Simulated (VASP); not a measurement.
Calculation: PBEsol GGA, VASP's PBE PAW potentials (set 64) (plane waves; VASP).

Gaps are without spin-orbit coupling.

```yaml
volume_per_atom: 19.22 Å³/atom
band gap (over mesh and band path): 2.17 eV
smallest direct gap (over mesh and band path): 2.17 eV
hill_bulk_modulus: 78.5 GPa
hill_shear_modulus: 33.9 GPa
```

### Question
Which relaxed crystal gives these values?
A) ZnS, P6_3mc (186)
B) PtS2, P-3m1 (164)
C) ZrSe2, P-3m1 (164)
D) TePb, Fm-3m (225)

### Answer
A, ZnS, P6_3mc (186)
